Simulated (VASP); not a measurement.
All values below come from revPBE GGA, VASP's PBE PAW potentials (set 64) (plane waves; VASP).

VASP ran on this input.

**KPOINTS**
```
Automatic mesh
0
Gamma
7 7 3
0 0 0
```

### INCAR
```
SYSTEM = TiS2
PREC = Accurate
ENCUT = 520
EDIFF = 1E-7
NELM = 100
ALGO = Normal
LREAL = .FALSE.
LASPH = .TRUE.
ISMEAR = 0
SIGMA = 0.05
GGA = RE
LMAXMIX = 4
LWAVE = .FALSE.
LCHARG = .FALSE.
ISIF = 4
IBRION = 2
NSW = 30
EDIFFG = -0.01
```

**POSCAR**
```
TiS2
1
    1.6885651350    -2.9246809809     0.0000000000
    1.6885651350     2.9246809809     0.0000000000
    0.0000000000     0.0000000000     7.0834745242
Ti S
1 2
Direct
  0.0000000000   0.0000000000   0.0000000000
  0.3333330000   0.6666670000   0.1959859708
  0.6666670000   0.3333330000   0.8040140292
```

POTCAR, in this order: Ti_sv S (PBE.64 set). Program: vasp_std.

What VASP printed:

OSZICAR:
```
...
DAV:   2    -0.190742932324E+02   -0.11114E-01   -0.14249E-01   696   0.273E+00    0.664E-01
DAV:   3    -0.190729020937E+02    0.13911E-02   -0.24121E-02   920   0.131E+00    0.380E-01
DAV:   4    -0.190719648425E+02    0.93725E-03   -0.55839E-03   832   0.541E-01    0.298E-01
DAV:   5    -0.190717950056E+02    0.16984E-03   -0.22012E-03   672   0.338E-01    0.868E-02
DAV:   6    -0.190717855260E+02    0.94796E-05   -0.21889E-04   656   0.122E-01    0.432E-02
DAV:   7    -0.190717840263E+02    0.14997E-05   -0.26995E-05   888   0.455E-02    0.235E-02
DAV:   8    -0.190717841373E+02   -0.11101E-06   -0.64458E-06   760   0.241E-02    0.616E-03
DAV:   9    -0.190717838348E+02    0.30243E-06   -0.11149E-06   680   0.786E-03    0.326E-03
DAV:  10    -0.190717838581E+02   -0.23258E-07   -0.11763E-07   400   0.264E-03
   2 F= -.19071784E+02 E0= -.19070287E+02  d E =-.369931E-01
       N       E                     dE             d eps       ncg     rms          rms(c)
DAV:   1    -0.190744325154E+02   -0.26487E-02   -0.21865E+00   640   0.757E+00    0.799E-01
DAV:   2    -0.190823135131E+02   -0.78810E-02   -0.10149E-01   688   0.226E+00    0.514E-01
DAV:   3    -0.190814916988E+02    0.82181E-03   -0.13398E-02   920   0.974E-01    0.288E-01
DAV:   4    -0.190810341145E+02    0.45758E-03   -0.33911E-03   856   0.411E-01    0.238E-01
DAV:   5    -0.190809106514E+02    0.12346E-03   -0.18521E-03   720   0.322E-01    0.746E-02
DAV:   6    -0.190808910232E+02    0.19628E-04   -0.18005E-04   664   0.117E-01    0.360E-02
DAV:   7    -0.190808899774E+02    0.10458E-05   -0.39318E-05   840   0.519E-02    0.187E-02
DAV:   8    -0.190808892410E+02    0.73633E-06   -0.10435E-05   792   0.293E-02    0.320E-03
DAV:   9    -0.190808890802E+02    0.16089E-06   -0.95228E-07   688   0.811E-03    0.106E-03
DAV:  10    -0.190808890986E+02   -0.18425E-07   -0.76607E-08   344   0.244E-03
   3 F= -.19080889E+02 E0= -.19079382E+02  d E =-.460983E-01
       N       E                     dE             d eps       ncg     rms          rms(c)
DAV:   1    -0.191091624504E+02   -0.28273E-01   -0.10482E+00   640   0.116E+01    0.106E+00
DAV:   2    -0.191115280989E+02   -0.23656E-02   -0.32972E-01   808   0.427E+00    0.124E+00
DAV:   3    -0.190905769099E+02    0.20951E-01   -0.14327E-01   824   0.292E+00    0.354E-01
DAV:   4    -0.190875794475E+02    0.29975E-02   -0.12579E-02   744   0.796E-01    0.173E-01
DAV:   5    -0.190875699844E+02    0.94631E-05   -0.82849E-04   752   0.246E-01    0.562E-02
DAV:   6    -0.190875294096E+02    0.40575E-04   -0.22832E-04   784   0.123E-01    0.286E-02
DAV:   7    -0.190875331177E+02   -0.37081E-05   -0.57684E-05   792   0.623E-02    0.111E-02
DAV:   8    -0.190875379724E+02   -0.48546E-05   -0.17220E-05   688   0.386E-02    0.828E-03
DAV:   9    -0.190875384648E+02   -0.49243E-06   -0.53450E-06   784   0.182E-02    0.176E-03
DAV:  10    -0.190875388276E+02   -0.36282E-06   -0.58213E-07   688   0.686E-03    0.108E-03
DAV:  11    -0.190875388589E+02   -0.31301E-07   -0.25262E-08   352   0.149E-03
   4 F= -.19087539E+02 E0= -.19086077E+02  d E =-.664976E-02
       N       E                     dE             d eps       ncg     rms          rms(c)
DAV:   1    -0.192670612335E+02   -0.17952E+00   -0.92277E+00   640   0.347E+01    0.290E+00
DAV:   2    -0.191957702234E+02    0.71291E-01   -0.16709E+00   680   0.983E+00    0.267E+00
DAV:   3    -0.191236964660E+02    0.72074E-01   -0.75473E-01   848   0.682E+00    0.112E+00
DAV:   4    -0.190945170138E+02    0.29179E-01   -0.13968E-01   792   0.247E+00    0.446E-01
DAV:   5    -0.190940699046E+02    0.44711E-03   -0.67855E-03   720   0.682E-01    0.192E-01
DAV:   6    -0.190939150133E+02    0.15489E-03   -0.11395E-03   872   0.261E-01    0.914E-02
DAV:   7    -0.190939724797E+02   -0.57466E-04   -0.14335E-04   704   0.106E-01    0.404E-02
DAV:   8    -0.190940071166E+02   -0.34637E-04   -0.85539E-05   672   0.612E-02    0.860E-03
DAV:   9    -0.190940160101E+02   -0.88935E-05   -0.99073E-06   672   0.296E-02    0.399E-03
DAV:  10    -0.190940179264E+02   -0.19163E-05   -0.27875E-06   744   0.141E-02    0.126E-03
DAV:  11    -0.190940181125E+02   -0.18610E-06   -0.27386E-07   656   0.425E-03    0.646E-04
DAV:  12    -0.190940181793E+02   -0.66823E-07   -0.35931E-08   352   0.157E-03
   5 F= -.19094018E+02 E0= -.19093940E+02  d E =-.131291E-01
       N       E                     dE             d eps       ncg     rms          rms(c)
DAV:   1    -0.191088024050E+02   -0.14784E-01   -0.72251E-01   640   0.957E+00    0.857E-01
DAV:   2    -0.191030425217E+02    0.57599E-02   -0.15199E-01   696   0.302E+00    0.711E-01
DAV:   3    -0.190965583007E+02    0.64842E-02   -0.52704E-02   792   0.187E+00    0.272E-01
DAV:   4    -0.190947012864E+02    0.18570E-02   -0.76577E-03   744   0.587E-01    0.120E-01
DAV:   5    -0.190947107557E+02   -0.94693E-05   -0.52664E-04   744   0.197E-01    0.450E-02
DAV:   6    -0.190947001414E+02    0.10614E-04   -0.14923E-04   800   0.106E-01    0.200E-02
DAV:   7    -0.190947080108E+02   -0.78694E-05   -0.26608E-05   696   0.472E-02    0.743E-03
DAV:   8    -0.190947111005E+02   -0.30897E-05   -0.80044E-06   656   0.259E-02    0.457E-03
DAV:   9    -0.190947117677E+02   -0.66716E-06   -0.99840E-07   728   0.102E-02    0.119E-03
DAV:  10    -0.190947118882E+02   -0.12053E-06   -0.21660E-07   656   0.398E-03    0.463E-04
DAV:  11    -0.190947118977E+02   -0.94637E-08   -0.35644E-08   376   0.179E-03
   6 F= -.19094712E+02 E0= -.19094400E+02  d E =-.138228E-01
       N       E                     dE             d eps       ncg     rms          rms(c)
DAV:   1    -0.190951930128E+02   -0.48112E-03   -0.23053E-02   640   0.171E+00    0.150E-01
DAV:   2    -0.190950120281E+02    0.18098E-03   -0.46392E-03   688   0.528E-01    0.131E-01
DAV:   3    -0.190948115298E+02    0.20050E-03   -0.17880E-03   808   0.339E-01    0.511E-02
DAV:   4    -0.190947472775E+02    0.64252E-04   -0.29318E-04   760   0.116E-01    0.219E-02
DAV:   5    -0.190947471303E+02    0.14720E-06   -0.15904E-05   720   0.344E-02    0.792E-03
DAV:   6    -0.190947468813E+02    0.24903E-06   -0.30704E-06   824   0.144E-02    0.351E-03
DAV:   7    -0.190947471808E+02   -0.29952E-06   -0.44998E-07   672   0.637E-03    0.154E-03
DAV:   8    -0.190947472984E+02   -0.11760E-06   -0.22994E-07   584   0.334E-03    0.727E-04
DAV:   9    -0.190947473277E+02   -0.29274E-07   -0.25077E-08   336   0.162E-03
   7 F= -.19094747E+02 E0= -.19094495E+02  d E =-.138582E-01
       N       E                     dE             d eps       ncg     rms          rms(c)
DAV:   1    -0.190948313830E+02   -0.84085E-04   -0.46726E-03   640   0.770E-01    0.677E-02
DAV:   2    -0.190947938142E+02    0.37569E-04   -0.92965E-04   704   0.236E-01    0.578E-02
DAV:   3    -0.190947537171E+02    0.40097E-04   -0.35084E-04   800   0.150E-01    0.228E-02
DAV:   4    -0.190947409113E+02    0.12806E-04   -0.57642E-05   752   0.517E-02    0.978E-03
DAV:   5    -0.190947409268E+02   -0.15496E-07   -0.32137E-06   720   0.156E-02    0.356E-03
DAV:   6    -0.190947408612E+02    0.65599E-07   -0.62621E-07   832   0.654E-03
   8 F= -.19094741E+02 E0= -.19094513E+02  d E =-.138518E-01
       N       E                     dE             d eps       ncg     rms          rms(c)
DAV:   1    -0.190947737842E+02   -0.32857E-04   -0.17923E-02   640   0.821E-01    0.918E-02
DAV:   2    -0.190948188196E+02   -0.45035E-04   -0.12183E-03   648   0.267E-01    0.619E-02
DAV:   3    -0.190947944202E+02    0.24399E-04   -0.25519E-04   864   0.137E-01    0.242E-02
DAV:   4    -0.190947882042E+02    0.62160E-05   -0.37163E-05   816   0.422E-02    0.203E-02
DAV:   5    -0.190947860310E+02    0.21732E-05   -0.11914E-05   712   0.268E-02    0.561E-03
DAV:   6    -0.190947859768E+02    0.54240E-07   -0.14040E-06   728   0.101E-02    0.309E-03
DAV:   7    -0.190947858985E+02    0.78239E-07   -0.16898E-07   488   0.376E-03
   9 F= -.19094786E+02 E0= -.19094535E+02  d E =-.450373E-04
```

OUTCAR:
```
------------------------ aborting loop because EDIFF is reached ----------------------------------------
  FORCE on cell =-STRESS in cart. coord.  units (eV):
  Direction    XX          YY          ZZ          XY          YZ          ZX
  --------------------------------------------------------------------------------------
  Total        0.2016229      0.2016230      0.2156076      0.0000000      0.0000000      0.0000000
  in kB        4.6171914      4.6171929      4.9374412      0.0000000      0.0000000      0.0000000
  external PRESSURE =       4.7239418 kB  Pullay stress =       0.0000000 kB
  volume of cell :       69.96
      direct lattice vectors                 reciprocal lattice vectors
     1.720240235 -2.979543994 -0.000000000     0.290657078 -0.167810914 -0.000000000
     1.720240235  2.979543994 -0.000000000     0.290657078  0.167810914  0.000000000
    -0.000000000 -0.000000000  6.825017220     0.000000000 -0.000000000  0.146519777
  FREE ENERGIE OF THE ION-ELECTRON SYSTEM (eV)
  ---------------------------------------------------
  free  energy   TOTEN  =       -19.0947858985 eV

  energy  without entropy=      -19.0942845646  energy(sigma->0) =      -19.09453523

 reached required accuracy - stopping structural energy minimisation
```
(Selected blocks of OUTCAR.)

### CONTCAR
```
TiS2
   1.00000000000000
     1.7202402353055093   -2.9795439937193597   -0.0000000000000000
     1.7202402353055093    2.9795439937193597   -0.0000000000000000
    -0.0000000000000000   -0.0000000000000000    6.8250172199612500
  Ti              S
     1     2
Direct
     0.0000000000000000    0.0000000000000000    0.0000000000000000
     0.3333330000000032    0.6666669999999968    0.2076741545334349
     0.6666669999999968    0.3333330000000032    0.7923258454665651
```

Without a dispersion term in the relaxation, distances and binding between the weakly bound layers, chains or molecules are unreliable, and so is what depends on them.

The compound is TiS2 in the 1T layered structure. This cell is one point of a volume scan, at 0.94 of the reference volume. Symmetry was kept, so distortions that lower it aren't found.
